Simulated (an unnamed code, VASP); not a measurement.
# IrO2 (1T-IrO2 bilayer, AA): VASP beside the unnamed code

Wanted: the spread between two codes on one cell, functional and k mesh. Of the first pair: The structure shown is the start of the unnamed-code relaxation below; VASP solves that cell, so the two are compared at the walk's first step.

Calculated with the unnamed code; plane waves, with VASP 6.6.1 beside it; PBEsol with D3(BJ).

**1. Starting point**

The cell holds 6 atoms: 4 O and 2 Ir. Its edges and angles: a = 2.810 Å, b = 2.810 Å, c = 45.422 Å, α = 90.0°, β = 90.0°, γ = 120.0°. Vacuum lies along c.

**2. The unnamed code: relaxation, PBEsol with D3(BJ)**

The unnamed code runs on its default PAW (the set named soft_2) files.

The two programs are compared at the cell with which this relaxation starts, whose forces are those of its first step.

Contents of input.yaml:

```yaml
crystal:
  lattice:
    - [2.809607, 0.0, 0.0]
    - [-1.4048035, 2.4331910367, 0.0]
    - [0.0, 0.0, 45.4216734428]
  atoms:
    - { symbol: O, position: [0.6666666667, 0.3333333333, 0.4205041019] }
    - { symbol: Ir, position: [0.0, 0.0, 0.4442905078], spin: 1.0 }
    - { symbol: O, position: [0.3333333333, 0.6666666667, 0.4680769137] }
    - { symbol: O, position: [0.6666666667, 0.3333333333, 0.5319230863] }
    - { symbol: Ir, position: [0.0, 0.0, 0.5557094922], spin: 1.0 }
    - { symbol: O, position: [0.3333333333, 0.6666666667, 0.5794958981] }
  periodic: [true, true, false]
magnetization:
  spin_polarized: true
kpoints:
  mp_grid: { grid: [12, 12, 1] }
hamiltonian:
  xc: pbesol
  dispersion: d3bj
scf:
  occupations: { method: fermi_dirac, width: 0.05 }
  convergence: { dr2_threshold: 1.0e-09 }
relax:
  f_tol: 0.004
  max_steps: 90
  cell: {}
output:
  write_potential: true
  write_density: true
  volumetric_format: npy
```

Started as:

```
dft run input.yaml --threads 4 --pin off --max-ram 12288MiB --backend cpu --events-out ev --progress --plain --runs-dir out
```

Numbers of over 12 decimals in the logs are rounded to 6 here.

What it wrote:

```text
Warning: relax.cell: scf.convergence.dr2_threshold = 1e-9 eV is looser than the 2.02302174252e-10 eV advised for a relaxation that steers and ends on the stress (1e-10 eV for each atom of the cell: 6, times the square of relax.cell.stress_2d_tol = 0.05 N/m over 17.2 Å (the atoms' height at the walk's start and 5 Å past either face), 2.903e-2 GPa, over a crystal's default 0.05). What an SCF threshold leaves in a stress goes as its square root, and in the free energy as the threshold itself, and one threshold admits the most on a small cell: [figures from the program's tests cut] Set scf.convergence.dr2_threshold to 2.02302174252e-10 eV or tighter. [rest of the remark cut]
Engine: dft, aarch64-unknown-linux-gnu
Pseudopotentials: kind: paw
Pseudopotential: O, paw, valence charge 6, recommended cutoff 420 eV (normal), O.paw
Pseudopotential: Ir, paw, valence charge 17, recommended cutoff 420 eV (normal), Ir.paw
Functional definition: PBEsol
  exchange = pbesol_x
  correlation = pbesol_c
Crystal: 6 atoms, lattice volume = 310.517 Å³
Basis set: ecut = 420 eV, 6139 PW (Γ), exchange–correlation on 40×40×640 points (8 copies of the dense FFT grid, shifted against one another)
Bands: 36, of which v1, the nominal top of the filled ones, is band 29 counted from 1 (28 counted from 0)
Symmetry: 12 space group operations
Space group: P-3m1 (ITA 164), of the structure as read, at distance tolerance 6.8e-5 Å
Magnetic group: BNS 164.85 (UNI 1315), of the structure as read, at distance tolerance 6.8e-5 Å
k-points: 19 of 144
Non-local potential: O, projectors of the file, l = 0: 2, l = 1: 2, l = 2: 1
Non-local potential: Ir, projectors of the file, l = 0: 3, l = 1: 2, l = 2: 2, l = 3: 1
PAW form: soft (Blöchl's): semilocal exchange-correlation on the pseudo side does not see the compensation charge
PAW frozen core: O, regenerated for the run's functional, and the local potential with it (the file was generated under x = pbe(κ = 0.804, μ = 0.219515), c = pbe(β = 0.066725))
PAW frozen core: Ir, regenerated for the run's functional, and the local potential with it (the file was generated under x = pbe(κ = 0.804, μ = 0.219515), c = pbe(β = 0.066725))
PAW one-centre angular grid: O, 110 points (default); XC on 64 Gauss nodes
PAW one-centre angular grid: Ir, 590 points (default); XC on 64 Gauss nodes
Initial density: superposition of atomic densities (neutral atoms: chi_scale 0, normalization atom)
Starting moments: Σ|m| = 2 μB on 2 of 6 sites
Initial wavefunctions: pseudopotential atomic-orbital guess
Functional: x = pbesol(κ = 0.804, μ = 0.123457), c = pbesol(β = 0.046)
SCF iter   1: F=—  HF=-25836.867310 eV  |F-HF|=—  |Δ(HF+E_count)|=         —  Δρ=4.01e-2 (↑4.01e-2 ↓3.41e-2)  dr2=1.45e1  dr2_m=9.56e-2  M=1.893 μB ∫|m|=1.894 μB  β_m=0.30  ethr=3.10e-3  ⟨swp⟩=15.5  Hψ=10885  notcnv=0
Mixer restart at iter 1: flushing history
preconditioner: auto → LDOS  [metal: Δε(μ)=0.059 eV  Ē_g=12.884 eV  σ=0.050 eV  W_gap=0.28  n_scr=28 (ndim 8)  ℏωp=13.7 eV  f_vac=0.775  D(μ)=3.17/eV (n_scr^D=18)]
spin=Collinear: LDOS preconditioning applied to the charge; magnetization (m = ρ↑ − ρ↓) channel mixes plain (no charge-response kernel on spin).
SCF iter   2: F=—  HF=-25835.037420 eV  |F-HF|=—  |Δ(HF+E_count)|=    1.83e0  Δρ=2.61e-2 (↑2.61e-2 ↓2.10e-2)  dr2=6.25e0  dr2_m=6.22e-2  M=1.969 μB ∫|m|=1.971 μB  β_m=0.56  ethr=3.10e-3  ⟨swp⟩=3.3  Hψ=2904  notcnv=0  defer=75
SCF iter   3: F=—  HF=-25833.653685 eV  |F-HF|=—  |Δ(HF+E_count)|=    1.38e0  Δρ=4.93e-3 (↑3.67e-3 ↓4.93e-3)  dr2=3.74e-2  dr2_m=2.48e-2  M=1.991 μB ∫|m|=1.997 μB  β_m=0.68  ethr=3.10e-3  ⟨swp⟩=3.1  Hψ=3061  notcnv=0  defer=75
SCF iter   4: F=—  HF=-25833.724626 eV  |F-HF|=—  |Δ(HF+E_count)|=         —  Δρ=2.05e-3 (↑1.36e-3 ↓2.05e-3)  dr2=1.90e-3  dr2_m=7.28e-3  M=1.934 μB ∫|m|=1.941 μB  β_m=0.68  ethr=6.44e-5  ⟨swp⟩=3.5  Hψ=4054  notcnv=0  defer=76
SCF iter   5: F=—  HF=-25833.727378 eV  |F-HF|=—  |Δ(HF+E_count)|=   2.75e-3  Δρ=6.87e-4 (↑5.39e-4 ↓6.87e-4)  dr2=1.23e-4  dr2_m=9.88e-4  M=1.933 μB ∫|m|=1.940 μB  β_m=0.84  ethr=3.28e-6  ⟨swp⟩=4.1  Hψ=3640  notcnv=0  defer=76
SCF iter   6: F=—  HF=-25833.727813 eV  |F-HF|=—  |Δ(HF+E_count)|=   4.35e-4  Δρ=1.54e-4 (↑1.54e-4 ↓8.00e-5)  dr2=1.22e-4  dr2_m=8.48e-6  M=1.932 μB ∫|m|=1.941 μB  β_m=0.81  ethr=2.12e-7  ⟨swp⟩=3.9  Hψ=3746  notcnv=0  defer=76
[...]
iter 5 met the thresholds in force, and the SCF goes on: an eigenvalue changes by 0.46 meV, over its tolerance of 0.05 meV (output.eigenvalues, Limitations)
SCF iter   5: F=-25835.617436 eV  HF=-25835.617436 eV  |F-HF|=1.34e-7  |Δ(HF+E_count)|=   1.42e-6  Δρ=1.95e-7 (↑1.91e-7 ↓1.95e-7)  dr2=4.64e-10  dr2_m=6.05e-13  M=-0.000 μB ∫|m|=0.000 μB  β_m=0.87  ethr=1.72e-12  ⟨swp⟩=19.4  Hψ=13224  notcnv=0
SCF iter   6: F=-25835.617436 eV  HF=-25835.617436 eV  |F-HF|=3.13e-10  |Δ(HF+E_count)|=   1.35e-7  Δρ=4.05e-8 (↑3.90e-8 ↓4.05e-8)  dr2=3.14e-11  dr2_m=2.23e-13  M=-0.000 μB ∫|m|=0.000 μB  ethr=1.00e-12  ⟨swp⟩=9.9  Hψ=10141  notcnv=0
the starting moments were not kept: the SCF closed with an absolute magnetisation of 3.5e-6 μB, where they sum to 2 μB in size (2 sites). That is at most 0.1 of that sum. Measured as dr2_m measures the in/out step, that magnetisation stands 2.0e-12 eV from none, at or under the dr2_threshold of 1.0e-9 eV: it is no larger than a step whose dr2_m would equal this threshold.
SCF 12 converged in 6 iterations: F = -25835.617436 eV  dr2 = 3.14e-11
relax step  12: F+E_penalty+E_count = -25835.61743587 eV  Δ(F+E_penalty+E_count) = -7.203e-3 eV  max|allowed force component| = 1.651e-3 eV/Å  Δτ_max = 0.0000 Å  P = +0.032 N/m  Ω = 379.624 Å³  fix = [c, alpha, beta]  reactions: c +0.000 N/m  stress off target by 3.20e-2 N/m on what of the cell is left free  SCF on the basis re-selected at this cell (its energy is not comparable with the rows above)  (6 SCF iters)
basis re-selected at this cell: Δ(F+E_penalty+E_count) = -7.203e-3 eV, ΔP = +0.043 N/m vs the last step (what re-selecting the basis moved, of the pressure what is left beyond the Pulay correction that the steps carried, after the strain that the cell walked since its last selection, with what the two solves' SCF thresholds leave and, on support functions, any second-order correction that the steps lacked; it is no m [...]
WARN: The output density's exchange-correlation potential varies sharply where the density is thin. Do not read a vacuum level from v_tot or v_xc, or from such a field of the output density. On a cell that repeats whose density bears no net charge and no dipole along the vacuum's axis use v_es (v_loc + v_h of the components); under efield.dipole_correction with no amplitude use v_es + v_field, which holds any externa [...]
SCF converged after 6 iterations
an eigenvalue changed by more than its tolerance at an iteration that met the thresholds in force, so the SCF went on 1 time: the last check found none over its tolerance
Magnetization: -0.0000 μB (29.0000 up, 29.0000 down)
Absolute magnetization: 0.0000 μB (∫|ρ↑−ρ↓|, with the PAW one-centre terms)
Spin contamination: 0.0000 ħ² per cell (⟨S²⟩ above its minimum at these occupations)
Per-site moments (μB) at R_I (Å): [(-3.070658684991852e-7, 0.825903), (-7.611001714401445e-7, 0.824496), (-3.1082401768172736e-7, 0.824496), (-3.108240176854822e-7, 0.824496), (-7.611001714753027e-7, 0.824496), (-3.070658685319629e-7, 0.825903)]
Free energy (F): -25835.617436 eV
Harris-Foulkes:  -25835.617436 eV  (|F-HF|=3.13e-10)
Internal energy: -25835.569610 eV  (E = F + TS)
E sigma→0 (E₀):  -25835.593523 eV
Entropy (-TS):   -0.047826 eV (-7.971 meV/atom)
Fermi energy:    -6.293376 eV
--- Per-component energies (eV) ---
  E_band       = -1628.951226
  E_kinetic    = 1939.631102
  E_local      = -327218.129467  (includes V_loc(G=0)·N_el)
  E_nonlocal   = 347.365886
  E_hartree    = 162438.610752
  E_xc         = -818.259122
  E_vxc        = -965.177057  (∫ρ·V_xc dr)
  E_paw        = -18785.567075  (= ΣΔE_a)
  E_vpaw       = -609.874399  (= ΣTr[D̂ρ^β])
  E_aug_tail   = 0.009873  (compensation charges beyond the density's cutoff)
  E_ewald      = 156260.923915
  E_disp       = -0.827196  (pairwise vdW)
  E_core_change = 0.671721  (= ΣΔE_core)
  E_smearing   = -0.047826  (= −TS)
  E_closure    = 0.000000  (closes the sum)
  Σ components = -25835.617436   (vs F -25835.617436, Δ=0.00e0)
--- Forces (eV/Å), atoms counted from 1 ---
  atom   1  O      0.00000000    -0.00000000     0.00115410
  atom   2  Ir     0.00000000    -0.00000000     0.00044521
  atom   3  O     -0.00000000     0.00000000    -0.00165079
  atom   4  O      0.00000000    -0.00000000     0.00165079
  atom   5  Ir    -0.00000000     0.00000000    -0.00044521
  atom   6  O     -0.00000000     0.00000000    -0.00115410
  max |Σ_I F_I| component: 4.63e-18 eV/Å
--- 2D stress c σ (N/m, compression-positive) ---
        0.032024      -0.000000       0.000000
       -0.000000       0.032024      -0.000000
        0.000000      -0.000000       0.000000
  P = ½ c Tr σ = 0.0320 N/m
--- Band table (eV; the first three rows and the last of 38) ---
  k-point 0 ↑: bands = [... 25 lower, -8.3626, -8.3258, -8.3258, -5.7986, -5.7641, -1.7910, -1.7910, -1.6851, ... 3 higher]
  k-point 1 ↑: bands = [... 25 lower, -7.9912, -7.9492, -7.8900, -5.7673, -5.7241, -2.1267, -2.0671, -1.8857, ... 3 higher]
  k-point 2 ↑: bands = [... 25 lower, -7.4307, -7.4054, -7.4052, -5.8093, -5.7442, -2.8231, -2.7540, -2.1044, ... 3 higher]
  k-point 18 ↓: bands = [... 25 lower, -8.0012, -6.3476, -6.3476, -6.3195, -6.3195, -3.3089, -3.3089, -3.1388, ... 3 higher]
  the weakly bound empty levels are not read free of the cell's end (no_gap_told)
--- Relaxed structure (10 steps of the walk, 10 accepted, 2 SCFs on fresh bases) ---
  F+E_penalty+E_count = -25835.61743587 eV   max|allowed force component| = 1.651e-3 eV/Å   (the final SCF, on the basis selected at the relaxed cell)
  cell:  # Å, volume = 379.6245 Å³
    - [3.106563, 0.0, 0]
    - [-1.553282, 2.690363, 0]
    - [0, 0, 45.4216734428]
  atoms:
    - { symbol: O, position: [0.666667, 0.333333, 0.435044] }
    - { symbol: Ir, position: [0, 0, 0.454635] }
    - { symbol: O, position: [0.333333, 0.666667, 0.474057] }
    - { symbol: O, position: [0.666667, 0.333333, 0.525943] }
    - { symbol: Ir, position: [0, 0, 0.545365] }
    - { symbol: O, position: [0.333333, 0.666667, 0.564956] }
```

The job ended after 2.1 min (4 threads of Arm Neoverse V1, shared host; peak memory 1 GiB).

The column dr2 measures how far the density is from self-consistency, as an energy; F and HF (Harris–Foulkes) agree once it is small.

(Continued in part 2 of 2.)

[Lines on the potential files, build, host, timing and source positions are cut from VASP's logs without a mark.]

[Logs are printed without paths, hosts, clocks, repeated set-up lines and the standing remarks that a program may print on its own settings, such as how far it seeks lower states.]

[Hosts, paths, dates, database ids (printed as entryN), source tags and the programs' standing remarks are cut or masked in the printed files.]

[VASP runs that did not converge can be left out without a line of their own.]
